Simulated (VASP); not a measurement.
# Li2Se (Fm-3m) in VASP: single point with HSE06

Aim: the single point of Li2Se with HSE06.

Program: VASP 6.6.1. These are calculated values, not measurements. Logs are shortened: lines on timing, memory, paths and dates and some standing lists are left out, and cuts for length are marked.

**1. The cell of the first run**

Symmetry: Fm-3m, No. 225, cubic system. The conventional cell has a = 6.000 Å, b = 6.000 Å, c = 6.000 Å, α = 90.00°, β = 90.00°, γ = 90.00°. Se (site symmetry m-3m) has 8 Li at 2.60 Å within 3.4 Å. Li (site symmetry -43m) has 4 Se at 2.60 Å and 6 Li at 3.00 Å within 3.4 Å.

**2. Single point, HSE06**

POSCAR reads:

```
Li2Se
1.0
    0.0000000000      3.0000000000      3.0000000000
    3.0000000000      0.0000000000      3.0000000000
    3.0000000000      3.0000000000      0.0000000000
Se Li
1 2
Direct
    0.0000000000      0.0000000000      0.0000000000
    0.2500000000      0.2500000000      0.2500000000
    0.7500000000      0.7500000000      0.7500000000
```

INCAR.step1 reads:

```
SYSTEM = Li2Se
PREC = Accurate
ENCUT = 520
EDIFF = 1E-5
ISMEAR = 0
SIGMA = 0.01
LREAL = .False.
LASPH = .True.
NELM = 60
ALGO = Normal
ISIF = 2
LWAVE = .True.
LCHARG = .False.
NBANDS = 13
GGA = PE
LUSENCCL = .False.
```

INCAR.step2 reads:

```
SYSTEM = Li2Se
PREC = Accurate
ENCUT = 520
EDIFF = 1E-7
ISMEAR = 0
SIGMA = 0.01
LREAL = .False.
LASPH = .True.
NELM = 60
ALGO = Normal
ISIF = 2
LWAVE = .False.
LCHARG = .False.
GGA = PE
LHFCALC = .True.
HFSCREEN = 0.2079
PRECFOCK = Normal
NBANDS = 13
ISTART = 1
LUSENCCL = .False.
```

KPOINTS reads:

```
Automatic mesh
0
Gamma
  6 6 6
  0 0 0
```

Potentials or basis: VASP PAW PBE potentials, release 64 (Se, Li_sv).

On the command line:

```
$ cat potpaw_PBE.64/Se/POTCAR potpaw_PBE.64/Li_sv/POTCAR > POTCAR
$ cp INCAR.step1 INCAR
$ mpirun -np 1 vasp_std > vasp.out
$ cp INCAR.step2 INCAR
$ mpirun -np 1 vasp_std > vasp.out
```

OUTCAR:

```text
SYSTEM = Li2Se
   PREC = Accurate
   ENCUT = 520
   EDIFF = 1E-7
   ISMEAR = 0
   LREAL = .False.
   LASPH = .True.
   NELM = 60
   ISIF = 2
   GGA = PE
   LHFCALC = .True.
   HFSCREEN = 0.2079
   PRECFOCK = Normal
   ISTART = 1

 ion  position               nearest neighbor table
   1  0.000  0.000  0.000-   3 2.60   3 2.60   3 2.60   2 2.60   3 2.60   2 2.60   2 2.60   2 2.60

   2  0.250  0.250  0.250-   1 2.60   1 2.60   1 2.60   1 2.60
   3  0.750  0.750  0.750-   1 2.60   1 2.60   1 2.60   1 2.60

  LATTYP: Found a face centered cubic cell.
 ALAT       =     6.0000000000

  Lattice vectors:

 A1 = (   0.0000000000,   3.0000000000,   3.0000000000)
 A2 = (   3.0000000000,   0.0000000000,   3.0000000000)
 A3 = (   3.0000000000,   3.0000000000,   0.0000000000)

Analysis of symmetry for initial positions (statically):
=====================================================================
 Subroutine PRICEL returns:
 Original cell was already a primitive cell.

 Routine SETGRP: Setting up the symmetry group for a
 face centered cubic supercell.

 Subroutine GETGRP returns: Found 48 space group operations
 (whereof 48 operations were pure point group operations)
 out of a pool of 48 trial point group operations.

The static configuration has the point symmetry O_h .

Analysis of symmetry for dynamics (positions and initial velocities):
=====================================================================
 Subroutine PRICEL returns:
 Original cell was already a primitive cell.

 Routine SETGRP: Setting up the symmetry group for a
 face centered cubic supercell.

 Subroutine GETGRP returns: Found 48 space group operations
 (whereof 48 operations were pure point group operations)
 out of a pool of 48 trial point group operations.

The dynamic configuration has the point symmetry O_h .

 Subroutine INISYM returns: Found 48 space group operations
 (whereof 48 operations are pure point group operations),
 and found     1 'primitive' translations

----------------------------------------------------------------------------------------

                                     Primitive cell

  volume of cell :      54.0000

  direct lattice vectors                    reciprocal lattice vectors
     0.000000000  3.000000000  3.000000000    -0.166666667  0.166666667  0.166666667
     3.000000000  0.000000000  3.000000000     0.166666667 -0.166666667  0.166666667
     3.000000000  3.000000000  0.000000000     0.166666667  0.166666667 -0.166666667

[... 95 lines left out ...]
     AMIX     =   0.40;   BMIX     =  1.00
     AMIX_MAG =   1.60;   BMIX_MAG =  1.00
  volume/ion in A,a.u.               =      18.00       121.47
  Fermi-wavevector in a.u.,A,eV,Ry     =   0.991602  1.873856 13.378258  0.983274
  Thomas-Fermi vector in A             =   2.123355
   LORBIT       =      0    0 simple, 1 ext, 2 COOP (PROOUT), +10 PAW based schemes
   GGA     = PE    functional components
   LHFCALC =     T    Hartree Fock is set to
   PRECFOCK=normal    Normal, Fast or Accurate (Low or Medium for compatibility)
   ENCUT4O =  -1.0   cutoff for four orbital integrals eV
   NKREDX  =     1    reduce k-point grid by
   NKREDY  =     1    reduce k-point grid by
   NKREDZ  =     1    reduce k-point grid by
   AEXX    =    0.2500 exact exchange contribution
   HFSCREEN=    0.2079 screening length (either q_TF or 0.3 A-1)
   HFSCREENC=   0.2079 screening length for correlation (either q_TF or 0.3 A-1)
   ENCUTFOCK=  -1.0 apply spherical cutoff to Coloumb kernel
   IVDW    =     0    specifies the selected vdW correction
   LEPSILON=     F    determine dielectric tensor
   LRPA    =     F    only Hartree local field effects (RPA)
 non-spin polarized calculation
 Gauss-broadening in eV      SIGMA  =   0.01
  energy-cutoff  :      520.00
  volume of cell :       54.00
 maximum number of plane-waves:      1464
  NGX = 24; NGY = 24; NGZ = 24

 number of electron      12.0000013 magnetization

 Free energy of the ion-electron system (eV)
  ---------------------------------------------------
  ext. energy  EPLUGINS =         0.00000000
  ---------------------------------------------------
  free energy    TOTEN  =       -12.56327237 eV

  energy without entropy =      -12.56327237  energy(sigma->0) =      -12.56327237

 E-fermi :   0.4209     XC(G=0):  -6.9249

 val. band max:        0.3585990275   @ k =   0.0000   0.0000   0.0000
 cond. band min:       4.1879272287   @ k =   0.5000   0.5000   0.0000
 fundamental gap:      3.8293282012
 Fermi energy:         0.4209489237

 k-point     1 :       0.0000    0.0000    0.0000
  band No.  band energies     occupation
      1     -47.4075      2.00000
      2     -47.3822      2.00000
      3     -12.1086      2.00000
      4       0.3586      2.00000
      5       0.3586      2.00000
      6       0.3586      2.00000
      7       4.7208      0.00000
      8       7.0246      0.00000
      9       7.0246      0.00000
     10       7.0246      0.00000
     11      12.1213      0.00000
     12      12.1213      0.00000
     13      12.5017      0.00000
[... 226 lines left out ...]
  band No.  band energies     occupation
      1     -47.3963      2.00000
      2     -47.3918      2.00000
      3     -11.5432      2.00000
      4      -1.9409      2.00000
      5      -1.4671      2.00000
      6      -1.4316      2.00000
      7       5.5148      0.00000
      8       8.4964      0.00000
      9       9.0700      0.00000
     10      10.8439      0.00000
     11      12.3669      0.00000
     12      13.2730      0.00000
     13      13.6514      0.00000

------------------------ aborting loop because EDIFF is reached ----------------------------------------

  FORCE on cell =-STRESS in cart. coord.  units (eV):
  Direction    XX          YY          ZZ          XY          YZ          ZX
  --------------------------------------------------------------------------------------
  -------------------------------------------------------------------------------------
  Total       -0.2110240     -0.2110240     -0.2110240     -0.0000000      0.0000000      0.0000000
  in kB       -6.2610717     -6.2610717     -6.2610717     -0.0000000      0.0000000      0.0000000
  external PRESSURE =      -6.2610717 kB  Pullay stress =       0.0000000 kB

 VOLUME and BASIS-vectors are now :
 -----------------------------------------------------------------------------
  energy-cutoff  :      520.00
  volume of cell :       54.00
      direct lattice vectors                 reciprocal lattice vectors
     0.000000000  3.000000000  3.000000000    -0.166666667  0.166666667  0.166666667
     3.000000000  0.000000000  3.000000000     0.166666667 -0.166666667  0.166666667
     3.000000000  3.000000000  0.000000000     0.166666667  0.166666667 -0.166666667

 POSITION                                       TOTAL-FORCE (eV/Angst)
 -----------------------------------------------------------------------------------
      0.00000      0.00000      0.00000        -0.000000     -0.000000     -0.000000
      1.50000      1.50000      1.50000         0.000000     -0.000000     -0.000000
      4.50000      4.50000      4.50000        -0.000000      0.000000      0.000000
 -----------------------------------------------------------------------------------
    total drift:                                0.000000      0.000000      0.000000

  FREE ENERGIE OF THE ION-ELECTRON SYSTEM (eV)
  ---------------------------------------------------
  free  energy   TOTEN  =       -12.5632723680 eV

  energy  without entropy=      -12.5632723680  energy(sigma->0) =      -12.56327237
```

Run time: 36 min. Hardware: 1 × NVIDIA H100 80GB with 1 thread of AMD EPYC 7R13 (Zen 3), shared host; peak memory 1.2 GiB.

Results:

```yaml
Free_energy: -12.5633 eV
Band_gap_on_the_k_mesh: 3.83 eV (least direct gap 4.36 eV)
```

Levels at points of the mesh, in eV from the valence-band top:
```
           k point  band 4  band 5  band 6  band 7  band 8  band 9
(0.00, 0.00, 0.00)    0.00    0.00    0.00    4.36    6.67    6.67
(0.50, 0.00, 0.00)   -3.17   -0.57   -0.57    6.17    6.99    6.99
(0.50, 0.50, 0.00)   -2.51   -1.55   -1.55    3.83    7.21   11.64
```

Caveat: the cutoff is under 1.25 times the usual one of these potentials, so pressure, stress and relaxed cells hold a basis-set (Pulay) error; the PAW data sets were made with another functional, which shifts forces and pressure a little. A k mesh can miss the band edges.
